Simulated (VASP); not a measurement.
Method: r2SCAN meta-GGA, VASP's PBE PAW potentials (set 64) (plane waves; VASP).

Gaps are without spin-orbit coupling. The Al2O3 cell is a hypothetical low-density polymorph, not corundum, and HgTe is in the cinnabar-type structure, not its usual zinc blende.

Order these relaxed crystals by band gap, smallest first: Al2O3, Pnnm (58); HgTe, P3_221 (154); SiO2, P6_422 (181); P, Cmce (64).

P, Cmce (64) (0.27 eV), HgTe, P3_221 (154) (1.01 eV), Al2O3, Pnnm (58) (4.10 eV), SiO2, P6_422 (181) (6.29 eV)
